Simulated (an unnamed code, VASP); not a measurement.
# In2O3 (Ia-3): VASP beside the unnamed code, part 2 of 2

One calculation is typed for both programs; each brings its own data sets. How far apart do they land? Of the first pair: The structure shown is the start of the unnamed-code relaxation below; VASP solves that cell, so the two are compared at the walk's first step.

VASP 6.6.1 and the unnamed code.

So far. Step 3 (VASP: single point, LDA, start cell, pair 1): The run ends at a pressure of -4.50 GPa, with forces up to 0.067 eV/Å.

**4. Comparison**

Known differences besides the potentials themselves: fixed occupations in the unnamed code, narrow Gaussian smearing in VASP; the cutoff is 420 eV in the unnamed code and 520 eV in VASP (PREC = Accurate, projectors in real space); VASP's log shows a relativistic correction to its local exchange, the unnamed code's none. Total energies have different zeros and are not compared.

Forces on 10 of the 40 atoms, those with the largest forces and the largest differences (eV/Å; atoms numbered as in POSCAR):

```csv
atom,"unnamed code x, y, z","VASP x, y, z"
In2,"0.003, 0.000, 0.000","0.016, 0.000, 0.000"
In3,"-0.003, 0.000, 0.000","-0.016, 0.000, 0.000"
In4,"0.000, 0.003, 0.000","0.000, 0.016, 0.000"
O26,"0.061, 0.044, -0.014","0.053, 0.039, -0.010"
O27,"-0.014, 0.061, 0.044","-0.010, 0.053, 0.039"
O28,"0.044, -0.014, 0.061","0.039, -0.010, 0.053"
O29,"-0.061, 0.044, -0.014","-0.053, 0.039, -0.010"
O30,"-0.044, 0.014, 0.061","-0.039, 0.010, 0.053"
O31,"0.044, -0.014, -0.061","0.039, -0.010, -0.053"
O32,"0.014, 0.061, -0.044","0.010, 0.053, -0.039"
```

The forces differ by 5.9 meV/Å r.m.s., which is 19.3 % of the r.m.s. force of 0.030 eV/Å (both taken over all components).

**5. The unnamed code: relaxation, LDA**

This run makes the geometry at which the two programs are then compared. The cell compared in this pair holds 509.38 Å³, against 524.61 Å³ for the pair before.

The structure compared here is the end of the unnamed-code relaxation.

This is the run of step 2 again, met here at its other cell.

**6. VASP: single point, LDA, relaxed cell, pair 2**

The same cell, functional (in two slightly different forms) and mesh now go to VASP, with its own data sets.

Contents of INCAR:

```
SYSTEM = In2O3
PREC = Accurate
ENCUT = 600
EDIFF = 1E-06
NELM = 120
ISMEAR = 0
SIGMA = 0.01
LREAL = Auto
ALGO = Normal
GGA = PW92
NBANDS = 204
LORBIT = 11
LWAVE = .FALSE.
LCHARG = .FALSE.
ISIF = 2
LASPH = .TRUE.
GGA_COMPAT = .FALSE.
EFERMI = MIDGAP
KPAR = 4
```

Contents of POSCAR:

```
In2O3
1.0
   -5.0310661813      5.0310661813      5.0310661813
    5.0310661813     -5.0310661813      5.0310661813
    5.0310661813      5.0310661813     -5.0310661813
In O
16 24
Direct
    0.5000000000      0.5000000000      0.5000000000
    0.2500000000      0.7163946001      0.4663946001
    0.7500000000      0.7836053999      0.0336053999
    0.4663946001      0.2500000000      0.7163946001
    0.0336053999      0.7500000000      0.7836053999
    0.7163946001      0.4663946001      0.2500000000
    0.7836053999      0.0336053999      0.7500000000
    0.7500000000      0.2836053999      0.5336053999
    0.5336053999      0.7500000000      0.2836053999
    0.2836053999      0.5336053999      0.7500000000
    0.9663946001      0.2500000000      0.2163946001
    0.2500000000      0.2163946001      0.9663946001
    0.5000000000      0.0000000000      0.0000000000
    0.2163946001      0.9663946001      0.2500000000
    0.0000000000      0.5000000000      0.0000000000
    0.0000000000      0.0000000000      0.5000000000
    0.5361700212      0.7720442437      0.5444962768
    0.7275479669      0.9916737444      0.9555037232
    0.7724520331      0.7279557563      0.2641257775
    0.5444962768      0.5361700212      0.7720442437
    0.9555037232      0.7275479669      0.9916737444
    0.2641257775      0.7724520331      0.7279557563
    0.7720442437      0.5444962768      0.5361700212
    0.9916737444      0.9555037232      0.7275479669
    0.7279557563      0.2641257775      0.7724520331
    0.4638299788      0.2279557563      0.4555037232
    0.4555037232      0.4638299788      0.2279557563
    0.2279557563      0.4555037232      0.4638299788
    0.9638299788      0.5083262556      0.2358742225
    0.4916737444      0.7641257775      0.0361700212
    0.5083262556      0.2358742225      0.9638299788
    0.7641257775      0.0361700212      0.4916737444
    0.2724520331      0.0083262556      0.0444962768
    0.7358742225      0.2275479669      0.2720442437
    0.2358742225      0.9638299788      0.5083262556
    0.0361700212      0.4916737444      0.7641257775
    0.0444962768      0.2724520331      0.0083262556
    0.2720442437      0.7358742225      0.2275479669
    0.2275479669      0.2720442437      0.7358742225
    0.0083262556      0.0444962768      0.2724520331
```

Contents of KPOINTS:

```
Automatic mesh
0
Gamma
4 4 4
0 0 0
```

PAW data sets: In_d and O (LDA family, release 64).

The run is started by

```sh
$ mpirun -np 4 vasp_std
```

Numbers of over 12 decimals in the logs are rounded to 6 here.

What it wrote:

```text
[banner, memory and clock lines left out]
running    4 mpi-ranks, on    1 nodes
[...]
[... a notice as in an earlier step ...]

 LDA part: xc-table for (Slater(with rela. corr.)+PW92), standard interpolation
 POSCAR, INCAR and KPOINTS ok, starting setup
[...]
entering main loop
       N       E                     dE             d eps       ncg     rms          rms(c)
DAV:   1     0.693723410927E+04    0.69372E+04   -0.15848E+05  3264   0.275E+03
DAV:   2     0.173697130493E+04   -0.52003E+04   -0.50326E+04  3264   0.841E+02
DAV:   3     0.197510948529E+02   -0.17172E+04   -0.16134E+04  3316   0.375E+02
DAV:   4    -0.283498542568E+03   -0.30325E+03   -0.29583E+03  4432   0.155E+02
[...]
DAV:  12    -0.255834951795E+03    0.30814E-03   -0.24117E-03  4616   0.252E-01    0.369E-02
DAV:  13    -0.255834963392E+03   -0.11597E-04   -0.14707E-04  5016   0.531E-02    0.250E-02
DAV:  14    -0.255834963926E+03   -0.53401E-06   -0.69018E-06  3584   0.166E-02
   1 F= -.25583496E+03 E0= -.25583496E+03  d E =0.000000E+00
```

Hardware: 4 MPI ranks of Intel Xeon 6975P-C (Granite Rapids), shared host.

Parts of OUTCAR (step 6):

```text
  Total        1.2096686      1.2096686      1.2096686     -0.0000000      0.0000000      0.0000000
  in kB        3.8048445      3.8048445      3.8048445     -0.0000000      0.0000000      0.0000000
  external PRESSURE =       3.8048445 kB  Pullay stress =       0.0000000 kB

 POSITION                                       TOTAL-FORCE (eV/Angst)
 -----------------------------------------------------------------------------------
      2.51553      2.51553      2.51553         0.000000     -0.000000     -0.000000
      4.69292      0.00000      2.51553         0.014821     -0.000000      0.000000
      0.33814      0.00000      7.54660        -0.014821     -0.000000     -0.000000
      2.51553      4.69292      0.00000         0.000000      0.014821     -0.000000
      7.54660      0.33814      0.00000        -0.000000     -0.014821      0.000000
      0.00000      2.51553      4.69292        -0.000000     -0.000000      0.014821
      0.00000      7.54660      0.33814         0.000000     -0.000000     -0.014821
      0.33814      5.03107      2.51553        -0.014821     -0.000000     -0.000000
      2.51553      0.33814      5.03107        -0.000000     -0.014821      0.000000
      5.03107      2.51553      0.33814         0.000000     -0.000000     -0.014821
     -2.51553      4.69292      5.03107         0.000000      0.014821     -0.000000
      4.69292      5.03107     -2.51553         0.014821     -0.000000      0.000000
     -2.51553      2.51553      2.51553        -0.000000     -0.000000      0.000000
      5.03107     -2.51553      4.69292        -0.000000     -0.000000      0.014821
[...]
-----------------------------------------------------------------------------------
    total drift:                               -0.000000     -0.000000      0.000000

  FREE ENERGIE OF THE ION-ELECTRON SYSTEM (eV)
  ---------------------------------------------------
  free  energy   TOTEN  =      -255.8349639262 eV

  energy  without entropy=     -255.8349639262  energy(sigma->0) =     -255.83496393

[... 2 further parts left out ...]
[key lines of the parts left out:]
E-fermi :   6.0111
```

The run ends at a pressure of 0.38 GPa, with forces up to 0.015 eV/Å.

**7. Side by side**

What differs besides the data sets and the points named for the pairs above, as far as they apply: the cutoff is 420 eV in the unnamed code and 600 eV in VASP (PREC = Accurate, projectors in real space); the unnamed code's pressure holds a Pulay correction, VASP's none. Total energies have different zeros and are not compared.

The two programs side by side:

```csv
quantity,unnamed code,VASP,difference
pressure (GPa),0.00,0.38,-0.38
gap on the k mesh (eV),1.171,1.194,-0.023
```

The largest component of a force difference here is 15 meV/Å. A gap on the mesh is an upper bound, since the band edges may lie between its points.

**8. What came out**

```yaml
r_m_s_force_difference_single_point_lda_start_cell_pair_1: 5.9 meV/Å
difference_in_gap_on_the_k_mesh_single_point_lda_relaxed_cell_pair_2: -0.023 eV
r_m_s_force_difference_single_point_lda_relaxed_cell_pair_2: 6.3 meV/Å
```

The r.m.s. force difference is 6.3 meV/Å (single point, LDA, relaxed cell, pair 2), within the 12 meV/Å picked in this series as the mark of a large difference. Such differences can come from data sets, numerical settings and the points named under the comparisons, not from the functional's error against experiment.

[Lines on the potential files, build, host, timing and source positions are cut from VASP's logs without a mark.]

[Logs are printed without paths, hosts, clocks, repeated set-up lines and the standing remarks that a program may print on its own settings, such as how far it seeks lower states.]

[Hosts, paths, dates, database ids (printed as entryN), source tags and the programs' standing remarks are cut or masked in the printed files.]

[VASP runs that did not converge can be left out without a line of their own.]
